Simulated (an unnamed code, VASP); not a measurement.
# Cross-check of C ((6,6) graphene nanotube bundle) between VASP and the unnamed code, part 2 of 2

One calculation is typed for both programs; each brings its own data sets. How far apart do they land? The cell is taken from a series of runs on this material, whose earlier steps may have relaxed, scaled, displaced or heated it; both programs get it as it stands.

VASP 6.6.1 and the unnamed code.

So far. Step 2 (VASP: single point, LDA, pair 1): The run ends at a pressure of 5.47 GPa, with forces up to 0.26 eV/Å.

### Step 5. VASP: single point, LDA, pair 2

Level of this step: LDA; plane waves and PAW (C) (VASP).

A single point takes one fixed geometry, so differences don't come from the geometry; what else differs is listed under the comparison.

Input file INCAR:

```
SYSTEM = C
PREC = Accurate
ENCUT = 600
EDIFF = 1E-06
NELM = 120
ISMEAR = 0
SIGMA = 0.025
LREAL = Auto
ALGO = Normal
GGA = CA
NBANDS = 336
LORBIT = 11
LWAVE = .FALSE.
LCHARG = .FALSE.
ISIF = 2
LASPH = .TRUE.
GGA_COMPAT = .FALSE.
EFERMI = MIDGAP
KPAR = 2
NCORE = 2
```

Input file POSCAR:

```
C
1.0
   11.4396100000      0.0000000000      0.0000000000
   -5.7198100000      9.9069900000      0.0000000000
    0.0000000000      0.0000000000     12.2387600000
C
120
Direct
    0.3857200000      0.0711500000      0.1067500000
    0.4043700000      0.1405500000      0.0067500000
    0.4043700000      0.2638200000      0.2067500000
    0.3857200000      0.3145600000      0.1067500000
    0.3145600000      0.3857200000      0.1067500000
    0.2638200000      0.4043700000      0.2067500000
    0.1405500000      0.4043700000      0.0067500000
    0.0711500000      0.3857200000      0.1067500000
    0.9288500000      0.3145600000      0.1067500000
    0.8594500000      0.2638200000      0.2067500000
    0.7361800000      0.1405500000      0.0067500000
    0.6854400000      0.0711500000      0.1067500000
    0.6142800000      0.9288500000      0.1067500000
    0.5956300000      0.8594500000      0.2067500000
    0.5956300000      0.7361800000      0.2067500000
    0.6142800000      0.6854400000      0.1067500000
    0.6854400000      0.6142800000      0.1067500000
    0.7361800000      0.5956300000      0.2067500000
    0.8594500000      0.5956300000      0.0067500000
    0.9288500000      0.6142800000      0.1067500000
    0.0711500000      0.6854400000      0.1067500000
    0.1405500000      0.7361800000      0.0067500000
    0.2638200000      0.8594500000      0.0067500000
    0.3145600000      0.9288500000      0.1067500000
    0.3857200000      0.0711500000      0.3067500000
    0.4043700000      0.1405500000      0.2067500000
    0.4043700000      0.2638200000      0.4067500000
    0.3857200000      0.3145600000      0.3067500000
    0.3145600000      0.3857200000      0.3067500000
    0.2638200000      0.4043700000      0.4067500000
[... 84 atom lines left out ...]
    0.8594500000      0.5956300000      0.8067500000
    0.9288500000      0.6142800000      0.9067500000
    0.0711500000      0.6854400000      0.9067500000
    0.1405500000      0.7361800000      0.8067500000
    0.2638200000      0.8594500000      0.8067500000
    0.3145600000      0.9288500000      0.9067500000
```

Input file KPOINTS:

```
Automatic mesh
0
Gamma
2 2 1
0 0 0
```

The projector-augmented-wave data sets are C (LDA family, release 64).

Command:

```
mpirun -np 16 vasp_std
```

Output:

```text
[... set-up lines as in an earlier step ...]
 entering main loop
       N       E                     dE             d eps       ncg     rms          rms(c)
DAV:   1     0.260660552566E+04    0.26066E+04   -0.25272E+05  2016   0.145E+03
DAV:   2    -0.975235916710E+03   -0.35818E+04   -0.33805E+04  2512   0.311E+02
DAV:   3    -0.127931657350E+04   -0.30408E+03   -0.29989E+03  2432   0.876E+01
DAV:   4    -0.128763655455E+04   -0.83200E+01   -0.82822E+01  2568   0.161E+01
[...]
DAV:  16    -0.119803013745E+04   -0.55422E-05   -0.21105E-06  2024   0.233E-03    0.235E-03
DAV:  17    -0.119803014027E+04   -0.28227E-05   -0.10892E-06  1624   0.157E-03    0.104E-03
DAV:  18    -0.119803014122E+04   -0.94674E-06   -0.20255E-07  1360   0.733E-04
   1 F= -.11980301E+04 E0= -.11980301E+04  d E =0.000000E+00
```

Hardware: 16 MPI ranks of AMD EPYC 9R45 (Zen 5), shared host.

Parts of OUTCAR (step 5):

```text
  FREE ENERGIE OF THE ION-ELECTRON SYSTEM (eV)
  ---------------------------------------------------
  free  energy   TOTEN  =     -1198.0301412175 eV

  energy  without entropy=    -1198.0301412175  energy(sigma->0) =    -1198.03014122
```

The run ends at a pressure of 0.25 GPa, with forces up to 0.020 eV/Å.

### Step 6. The unnamed code: single point, LDA, pair 2

The same cell, functional (in two slightly different forms), mesh and smearing now go to the unnamed code, which takes its cutoff from its data sets.

The cell is taken from a series of runs on this material, whose earlier steps may have relaxed, scaled, displaced or heated it; both programs get it as it stands.

Input file input.yaml:

```yaml
crystal:
  lattice:
    - [11.43961, 0.0, 0.0]
    - [-5.71981, 9.90699, 0.0]
    - [0.0, 0.0, 12.23876]
  atoms:
    - { symbol: C, position: [0.38572, 0.07115, 0.10675] }
    - { symbol: C, position: [0.40437, 0.14055, 0.00675] }
    - { symbol: C, position: [0.40437, 0.26382, 0.20675] }
    - { symbol: C, position: [0.38572, 0.31456, 0.10675] }
    - { symbol: C, position: [0.31456, 0.38572, 0.10675] }
    - { symbol: C, position: [0.26382, 0.40437, 0.20675] }
    - { symbol: C, position: [0.14055, 0.40437, 0.00675] }
    - { symbol: C, position: [0.07115, 0.38572, 0.10675] }
    - { symbol: C, position: [0.92885, 0.31456, 0.10675] }
    - { symbol: C, position: [0.85945, 0.26382, 0.20675] }
    - { symbol: C, position: [0.73618, 0.14055, 0.00675] }
    - { symbol: C, position: [0.68544, 0.07115, 0.10675] }
    - { symbol: C, position: [0.61428, 0.92885, 0.10675] }
    - { symbol: C, position: [0.59563, 0.85945, 0.20675] }
    - { symbol: C, position: [0.59563, 0.73618, 0.20675] }
    - { symbol: C, position: [0.61428, 0.68544, 0.10675] }
    - { symbol: C, position: [0.68544, 0.61428, 0.10675] }
    - { symbol: C, position: [0.73618, 0.59563, 0.20675] }
    - { symbol: C, position: [0.85945, 0.59563, 0.00675] }
    - { symbol: C, position: [0.92885, 0.61428, 0.10675] }
    - { symbol: C, position: [0.07115, 0.68544, 0.10675] }
    - { symbol: C, position: [0.14055, 0.73618, 0.00675] }
    - { symbol: C, position: [0.26382, 0.85945, 0.00675] }
    - { symbol: C, position: [0.31456, 0.92885, 0.10675] }
    - { symbol: C, position: [0.38572, 0.07115, 0.30675] }
    - { symbol: C, position: [0.40437, 0.14055, 0.20675] }
    - { symbol: C, position: [0.40437, 0.26382, 0.40675] }
    - { symbol: C, position: [0.38572, 0.31456, 0.30675] }
    - { symbol: C, position: [0.31456, 0.38572, 0.30675] }
    - { symbol: C, position: [0.26382, 0.40437, 0.40675] }
[... 84 atom lines left out ...]
    - { symbol: C, position: [0.85945, 0.59563, 0.80675] }
    - { symbol: C, position: [0.92885, 0.61428, 0.90675] }
    - { symbol: C, position: [0.07115, 0.68544, 0.90675] }
    - { symbol: C, position: [0.14055, 0.73618, 0.80675] }
    - { symbol: C, position: [0.26382, 0.85945, 0.80675] }
    - { symbol: C, position: [0.31456, 0.92885, 0.90675] }
kpoints:
  mp_grid: { grid: [2, 2, 1] }
hamiltonian:
  xc: lda
scf:
  occupations: { method: gaussian, width: 0.025 }
output:
  forces: true
  stress: true
  populations: intrinsic
  dos:
    method: { smearing: { sigma: 0.08 } }
    de: 0.1
    projected: { site_lists: { C: [C] } }
  eigenvalues: true
  write_density: true
  write_potential: true
  volumetric_format: npy
  elf: true
```

Command:

```
dft run input.yaml --threads 4 --pin off --max-ram 15872MiB --backend cpu --events-out ev --progress --plain --runs-dir out
```

Output:

```text
[...]
--- intrinsic populations: 120 sites ---
  site symbol       q [e]
     0      C      4.0006
     1      C      3.9994
     2      C      3.9994
     3      C      4.0006
     4      C      4.0006
     5      C      3.9994
     6      C      3.9994
     7      C      4.0006
[...]
116      C      4.0006
   117      C      3.9994
   118      C      3.9994
   119      C      4.0006
  spilling = 0.000000 (of n_electrons = 480.000000)
```

Wall time 35 s (4 threads of Intel Xeon Platinum 8259CL at 2.50GHz (Skylake/Cascade Lake), shared host); peak memory 4.7 GiB.

### Step 7. Differences

What differs besides the data sets and the points named for the pairs above, as far as they apply: the unnamed code takes its cutoff from its data sets, VASP runs at 600 eV. Total energies have different zeros and are not compared.

Compared:

```tsv
quantity	unnamed code	VASP	difference
pressure (GPa)	0.01	0.25	-0.25
gap on the k mesh (eV)	1.636	1.631	+0.005
```

The largest component of a force difference here is 20 meV/Å. A gap on the mesh is an upper bound, since the band edges may lie between its points. Where the cell holds vacuum, a pressure given here is an average over it and none of the material.

### Step 8. Summary of results

```yaml
r_m_s_force_difference_single_point_lda_pair_1: 15 meV/Å
difference_in_gap_on_the_k_mesh_single_point_lda_pair_2: 0.0046 eV
r_m_s_force_difference_single_point_lda_pair_2: 11 meV/Å
```

In words: The r.m.s. force difference is 15 meV/Å (single point, LDA, pair 1), beyond the 12 meV/Å picked in this series as the mark of a large difference. What causes the difference of the single point, LDA, pair 1 pair stays open here. How closely two codes agree says nothing of how well the functional describes the real material.

[Lines on the potential files, build, host, timing and source positions are cut from VASP's logs without a mark.]

[Logs are printed without paths, hosts, clocks, repeated set-up lines and the standing remarks that a program may print on its own settings, such as how far it seeks lower states.]

[Hosts, paths, dates, database ids (printed as entryN), source tags and the programs' standing remarks are cut or masked in the printed files.]

[VASP runs that did not converge can be left out without a line of their own.]
